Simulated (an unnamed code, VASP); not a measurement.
# Ge (Ge(110)): VASP beside the unnamed code

Aim: how closely do two programs agree when they are given the same cell, functional and k mesh?

Program: the unnamed code. Level of theory: plane waves, with VASP 6.6.1 beside it; band structure at PBE. Results are calculated unless marked as measured.

## 1. The structure

The cell holds 18 atoms: 18 Ge. Cell: a = 4.093 Å, b = 5.789 Å, c = 32.374 Å, α = 90.0°, β = 90.0°, γ = 90.0°. It derives from Ge. As first built, before any earlier steps moved the atoms (in the runner's words): 9 layers, cut at this functional's lattice. Vacuum lies along c.

## 2. VASP: band structure, PBE

With cell and atoms fixed, the geometry can't cause a difference; cores, projectors, grids and the points listed under the comparison can.

Lines of VASP's logs that name or quote its potential files are left out.

Input file INCAR:

```
SYSTEM = Ge
PREC = Normal
ENCUT = 320
EDIFF = 1E-06
NELM = 120
ISMEAR = 0
SIGMA = 0.03
LREAL = Auto
ALGO = Fast
GGA = PE
NBANDS = 54
LORBIT = 11
LWAVE = .FALSE.
LCHARG = .TRUE.
KPAR = 2
IDIPOL = 3
LDIPOL = .TRUE.
DIPOL = 0.5 0.5 0.5
LVHAR = .TRUE.
LVACPOTAV = .TRUE.
NEDOS = 1500
```

Input file POSCAR:

```
Ge
1.0
    4.0934265369      0.0000000000      0.0000000000
    0.0000000000      5.7889793250      0.0000000000
    0.0000000000      0.0000000000     32.3737061474
Ge
18
Direct
    0.7500000000      0.3806961372      0.7528346372
    0.2500000000      0.6193038628      0.7528346372
    0.2500000000      0.8721190299      0.6903786732
    0.7500000000      0.1278809701      0.6903786732
    0.7500000000      0.3741496321      0.6264428652
    0.2500000000      0.6258503679      0.6264428652
    0.2500000000      0.8746448528      0.5630404459
    0.7500000000      0.1253551472      0.5630404459
    0.7500000000      0.3754552848      0.5000000000
    0.2500000000      0.6245447152      0.5000000000
    0.2500000000      0.8746448528      0.4369595541
    0.7500000000      0.1253551472      0.4369595541
    0.7500000000      0.3741496321      0.3735571348
    0.2500000000      0.6258503679      0.3735571348
    0.2500000000      0.8721190299      0.3096213268
    0.7500000000      0.1278809701      0.3096213268
    0.7500000000      0.3806961372      0.2471653628
    0.2500000000      0.6193038628      0.2471653628
```

Input file KPOINTS:

```
Automatic mesh
0
Gamma
6 4 1
0 0 0
```

Input file KPOINTS_OPT:

```
Line mode
14
Line-mode
Reciprocal
  0.00000000   0.00000000   0.00000000 GAMMA
  0.50000000   0.00000000   0.00000000 X

  0.50000000   0.00000000   0.00000000 X
  0.50000000   0.50000000   0.00000000 S

  0.50000000   0.50000000   0.00000000 S
  0.00000000   0.50000000   0.00000000 Y

  0.00000000   0.50000000   0.00000000 Y
  0.00000000   0.00000000   0.00000000 GAMMA

  0.00000000   0.00000000   0.00000000 GAMMA
  0.50000000   0.50000000   0.00000000 S
```

The projector-augmented-wave data sets are Ge (PBE family, release 64).

Run with:

```bash
> mpirun -np 4 vasp_std
```

Numbers of over 12 decimals in the logs are rounded to 6 here.

The log of the run:

```text
[banner, memory and clock lines left out]
running    4 mpi-ranks, on    1 nodes
 distrk:  each k-point on    2 cores,    2 groups
 distr:  one band on    1 cores,    2 groups

 POSCAR found type information on POSCAR Ge
 POSCAR found :  1 types and      18 ions
 LDA part: xc-table for (Slater+PW92), standard interpolation
 POSCAR, INCAR and KPOINTS ok, starting setup
 FFT: planning ... GRIDC
 FFT: planning ... GRID_SOFT
 FFT: planning ... GRID
 WAVECAR not read
 entering main loop
       N       E                     dE             d eps       ncg     rms          rms(c)
DAV:   1     0.281104473518E+03    0.28110E+03   -0.18266E+04  1296   0.684E+02
DAV:   2    -0.448883320049E+02   -0.32599E+03   -0.31423E+03  1720   0.144E+02
DAV:   3    -0.768095773739E+02   -0.31921E+02   -0.31250E+02  1602   0.475E+01
DAV:   4    -0.778433001507E+02   -0.10337E+01   -0.10262E+01  1744   0.906E+00
DAV:   5    -0.778673105104E+02   -0.24010E-01   -0.23988E-01  1690   0.129E+00    0.794E+00
RMM:   6    -0.774197446553E+02    0.44757E+00   -0.28342E-01  1439   0.133E+00    0.479E+00
RMM:   7    -0.775584543610E+02   -0.13871E+00   -0.72569E-01  1669   0.200E+00    0.160E+00
RMM:   8    -0.771717062274E+02    0.38675E+00   -0.18139E-01  1588   0.100E+00    0.348E-01
RMM:   9    -0.771790698735E+02   -0.73636E-02   -0.35227E-02  1641   0.491E-01    0.158E-01
RMM:  10    -0.771784456352E+02    0.62424E-03   -0.57648E-03  1685   0.212E-01    0.674E-02
RMM:  11    -0.771788240310E+02   -0.37840E-03   -0.10390E-03  1585   0.103E-01    0.304E-02
RMM:  12    -0.771790202289E+02   -0.19620E-03   -0.71441E-04  1591   0.659E-02    0.159E-02
RMM:  13    -0.771792663513E+02   -0.24612E-03   -0.22836E-04  1650   0.337E-02    0.834E-03
RMM:  14    -0.771794477922E+02   -0.18144E-03   -0.90708E-05  1572   0.201E-02    0.449E-03
RMM:  15    -0.771795227979E+02   -0.75006E-04   -0.45321E-05  1545   0.129E-02    0.245E-03
RMM:  16    -0.771795681410E+02   -0.45343E-04   -0.76777E-06  1351   0.611E-03    0.152E-03
RMM:  17    -0.771796039423E+02   -0.35801E-04   -0.30584E-06  1191   0.312E-03    0.953E-04
RMM:  18    -0.771796340791E+02   -0.30137E-04   -0.25455E-06  1152   0.246E-03    0.537E-04
RMM:  19    -0.771796532601E+02   -0.19181E-04   -0.10564E-06  1003   0.167E-03    0.326E-04
RMM:  20    -0.771796593570E+02   -0.60969E-05   -0.45236E-07   719   0.989E-04    0.123E-04
RMM:  21    -0.771796611876E+02   -0.18306E-05   -0.13322E-07   552   0.769E-04    0.687E-05
RMM:  22    -0.771796615979E+02   -0.41026E-06   -0.47183E-08   471   0.691E-04
|                                                                             |
|           W    W    AA    RRRRR   N    N  II  N    N   GGGG   !!!           |
|           W    W   A  A   R    R  NN   N  II  NN   N  G    G  !!!           |
|           W    W  A    A  R    R  N N  N  II  N N  N  G       !!!           |
|           W WW W  AAAAAA  RRRRR   N  N N  II  N  N N  G  GGG   !            |
|           WW  WW  A    A  R   R   N   NN  II  N   NN  G    G                |
|           W    W  A    A  R    R  N    N  II  N    N   GGGG   !!!           |
|                                                                             |
|     Did not find any points to average over, which means that no vacuum     |
|     field-free region was found. Please increase the size of  your cell     |
|     in the dimension of the dipole correction to obtain accurate            |
|     workfunction values.                                                    |
|                                                                             |

   1 F= -.77179662E+02 E0= -.77176469E+02  d E =-.638450E-02
 Start KPOINTS_OPT (optional k-point list driver)
k-point batch [1-12\70]
       N       E                     dE             ncg
DAV:   1    -0.428365782630E+03   -0.71484E+04     1296
DAV:   2    -0.429242590319E+04   -0.38641E+04     1696
DAV:   3    -0.467304032870E+04   -0.38061E+03     1552
DAV:   4    -0.468599141835E+04   -0.12951E+02     1824
DAV:   5    -0.468627000153E+04   -0.27858E+00     1650
DAV:   6    -0.468628097717E+04   -0.10976E-01     1824
DAV:   7    -0.468628131538E+04   -0.33821E-03     1674
DAV:   8    -0.468628133150E+04   -0.16117E-04     1696
DAV:   9    -0.468628133241E+04   -0.90787E-06     1186
[...]
k-point batch [61-70\70]
       N       E                     dE             ncg
DAV:   1    -0.331244025750E+03   -0.12243E+05     1080
DAV:   2    -0.347521274082E+04   -0.31440E+04     1490
DAV:   3    -0.376448049059E+04   -0.28927E+03     1312
DAV:   4    -0.377273206942E+04   -0.82516E+01     1488
DAV:   5    -0.377292066084E+04   -0.18859E+00     1396
DAV:   6    -0.377292806018E+04   -0.73993E-02     1496
DAV:   7    -0.377292838045E+04   -0.32027E-03     1412
DAV:   8    -0.377292839847E+04   -0.18021E-04     1472
DAV:   9    -0.377292839913E+04   -0.65790E-06      986
```

Parts of OUTCAR (step 2):

```text
ion  position               nearest neighbor table
   1  0.750  0.381  0.753-   2 2.47   2 2.47   4 2.50
   2  0.250  0.619  0.753-   1 2.47   1 2.47   3 2.50
   3  0.250  0.872  0.690-   2 2.50   6 2.51   4 2.53   4 2.53
   4  0.750  0.128  0.690-   1 2.50   5 2.51   3 2.53   3 2.53
   5  0.750  0.374  0.626-   8 2.51   6 2.51   6 2.51   4 2.51
   6  0.250  0.626  0.626-   7 2.51   5 2.51   5 2.51   3 2.51
   7  0.250  0.875  0.563-  10 2.50   6 2.51   8 2.51   8 2.51
   8  0.750  0.125  0.563-   9 2.50   5 2.51   7 2.51   7 2.51
   9  0.750  0.375  0.500-   8 2.50  12 2.50  10 2.50  10 2.50
  10  0.250  0.625  0.500-   7 2.50  11 2.50   9 2.50   9 2.50
  11  0.250  0.875  0.437-  10 2.50  14 2.51  12 2.51  12 2.51
  12  0.750  0.125  0.437-   9 2.50  13 2.51  11 2.51  11 2.51
  13  0.750  0.374  0.374-  12 2.51  14 2.51  14 2.51  16 2.51
  14  0.250  0.626  0.374-  11 2.51  13 2.51  13 2.51  15 2.51
  15  0.250  0.872  0.310-  18 2.50  14 2.51  16 2.53  16 2.53
  16  0.750  0.128  0.310-  17 2.50  13 2.51  15 2.53  15 2.53
  17  0.750  0.381  0.247-  18 2.47  18 2.47  16 2.50
  18  0.250  0.619  0.247-  17 2.47  17 2.47  15 2.50

  LATTYP: Found a simple orthorhombic cell.
 ALAT       =     4.0934265369
 B/A-ratio  =     1.4142135624
 C/A-ratio  =     7.9087057886

 Subroutine GETGRP returns: Found  8 space group operations
 (whereof  4 operations were pure point group operations)

The static configuration has the point symmetry C_2h.
 The point group associated with its full space group is D_2h.

 Found     12 irreducible k-points:

   k-points           NKPTS =     12   k-points in BZ     NKDIM =     12   number of bands    NBANDS=     54

   dimension x,y,z NGX =    18 NGY =   28 NGZ =  144
   dimension x,y,z NGXF=    36 NGYF=   56 NGZF=  288

   ENCUT  =  320.0 eV  23.52 Ry    4.85 a.u.   5.97  8.44 47.22*2*pi/ulx,y,z

   NELECT =      72.0000    total number of electrons

 k-points in reciprocal lattice and weights: Automatic mesh
   0.00000000  0.00000000  0.00000000       0.042
   0.16666667  0.00000000  0.00000000       0.083
   0.33333333  0.00000000  0.00000000       0.083
   0.50000000  0.00000000  0.00000000       0.042
   0.00000000  0.25000000  0.00000000       0.083
   0.16666667  0.25000000  0.00000000       0.167
   0.33333333  0.25000000  0.00000000       0.167
   0.50000000  0.25000000  0.00000000       0.083
   0.00000000  0.50000000  0.00000000       0.042
   0.16666667  0.50000000  0.00000000       0.083
   0.33333333  0.50000000  0.00000000       0.083
   0.50000000  0.50000000  0.00000000       0.042

 dipolmoment           0.000000      0.000000      0.000000 electrons x Angstroem

 average (electrostatic) potential at core
       1 -36.6877       2 -36.6877       3 -36.9296       4 -36.9296       5 -36.9626
       6 -36.9626       7 -36.9404       8 -36.9404       9 -36.9596      10 -36.9596
      11 -36.9404      12 -36.9404      13 -36.9626      14 -36.9626      15 -36.9296
      16 -36.9296      17 -36.6877      18 -36.6877

 E-fermi :  -0.3705

 k-point     1 :       0.0000    0.0000    0.0000
  band No.  band energies     occupation
    ...
     29      -1.5147      2.00000
     30      -1.3445      2.00000
     31      -1.0721      2.00000
     32      -1.0368      2.00000
     33      -0.6289      2.00000
     34      -0.3349      0.09267
     35      -0.2214      0.00000
     36      -0.1349      0.00000
     37       0.0415      0.00000
     38       0.3443      0.00000
    ...

 k-point     2 :       0.1667    0.0000    0.0000
  band No.  band energies     occupation
    ...
     32      -1.6308      2.00000
     33      -1.3138      2.00000
     34      -1.1829      2.00000
     35      -0.4579      1.99996
     36      -0.4088      1.92847
     37      -0.0801      0.00000
     38       0.4755      0.00000
     39       1.4179      0.00000
     40       1.5126      0.00000
     41       1.5732      0.00000
    ...

 k-point     3 :       0.3333    0.0000    0.0000
  band No.  band energies     occupation
    ...
     32      -2.3911      2.00000
     33      -2.1862      2.00000
     34      -1.5538      2.00000
     35      -0.7894      2.00000
     36      -0.7209      2.00000
     37      -0.1175      0.00000
     38       0.1519      0.00000
     39       0.7651      0.00000
     40       0.8889      0.00000
     41       1.4507      0.00000
    ...

  Total        0.3488403     -0.6014496      1.1263614     -0.0000000      0.0000000      0.0000000
  in kB        0.7285440     -1.2561121      2.3523770     -0.0000000      0.0000000      0.0000000
  external PRESSURE =       0.6082697 kB  Pullay stress =       0.0000000 kB

  energy-cutoff  :      320.00
  volume of cell :      767.15
      direct lattice vectors                 reciprocal lattice vectors
     4.093426537  0.000000000  0.000000000     0.244294112  0.000000000  0.000000000
     0.000000000  5.788979325  0.000000000     0.000000000  0.172742023  0.000000000
     0.000000000  0.000000000 32.373706147     0.000000000  0.000000000  0.030889265

 POSITION                                       TOTAL-FORCE (eV/Angst)
 -----------------------------------------------------------------------------------
      3.07007      2.20384     24.37205         0.000000     -0.005111      0.015366
      1.02336      3.58514     24.37205         0.000000      0.005111      0.015366
      1.02336      5.04868     22.35012         0.000000      0.002134      0.007585
      3.07007      0.74030     22.35012         0.000000     -0.002134      0.007585
      3.07007      2.16594     20.28028        -0.000000     -0.000945      0.026106
      1.02336      3.62303     20.28028         0.000000      0.000945      0.026106
      1.02336      5.06330     18.22771        -0.000000     -0.006017      0.001143
      3.07007      0.72568     18.22771        -0.000000      0.006017      0.001143
      3.07007      2.17350     16.18685         0.000000      0.007168      0.000000
      1.02336      3.61548     16.18685         0.000000     -0.007168      0.000000
      1.02336      5.06330     14.14600         0.000000     -0.006017     -0.001143
      3.07007      0.72568     14.14600        -0.000000      0.006017     -0.001143
      3.07007      2.16594     12.09343         0.000000     -0.000945     -0.026106
      1.02336      3.62303     12.09343        -0.000000      0.000945     -0.026106
      1.02336      5.04868     10.02359         0.000000      0.002134     -0.007585
      3.07007      0.74030     10.02359         0.000000     -0.002134     -0.007585
      3.07007      2.20384      8.00166         0.000000     -0.005111     -0.015366
      1.02336      3.58514      8.00166        -0.000000      0.005111     -0.015366
 -----------------------------------------------------------------------------------
    total drift:                                0.000000      0.000000      0.000000

  FREE ENERGIE OF THE ION-ELECTRON SYSTEM (eV)
  ---------------------------------------------------
  free  energy   TOTEN  =       -77.1796615979 eV

  energy  without entropy=      -77.1732770980  energy(sigma->0) =      -77.17646935

 vacuum level on the upper side and lower side of the slab         4.379         4.379

 total charge
# of ion       s       p       d       tot
------------------------------------------
    1        1.194   1.083   0.041   2.318
    2        1.194   1.083   0.041   2.318
    3        1.164   1.141   0.053   2.359
    4        1.164   1.141   0.053   2.359
    5        1.154   1.167   0.052   2.373
    6        1.154   1.167   0.052   2.373
    7        1.146   1.186   0.052   2.383
    8        1.146   1.186   0.052   2.383
    9        1.143   1.189   0.053   2.385
   10        1.143   1.189   0.053   2.385
   11        1.146   1.186   0.052   2.383
   12        1.146   1.186   0.052   2.383
   13        1.154   1.167   0.052   2.373
   14        1.154   1.167   0.052   2.373
   15        1.164   1.141   0.053   2.359
   16        1.164   1.141   0.053   2.359
   17        1.194   1.083   0.041   2.318
   18        1.194   1.083   0.041   2.318
--------------------------------------------------
tot         20.915  20.687   0.900  42.502

[... 3 further parts left out ...]
```

The data set Ge keeps the semicore shell frozen, which is cheaper and a little less accurate.

(Continued in part 2 of 2.)

[Lines on the potential files, build, host, timing and source positions are cut from VASP's logs without a mark.]

[Logs are printed without paths, hosts, clocks, repeated set-up lines and the standing remarks that a program may print on its own settings, such as how far it seeks lower states.]

[Hosts, paths, dates, database ids (printed as entryN), source tags and the programs' standing remarks are cut or masked in the printed files.]
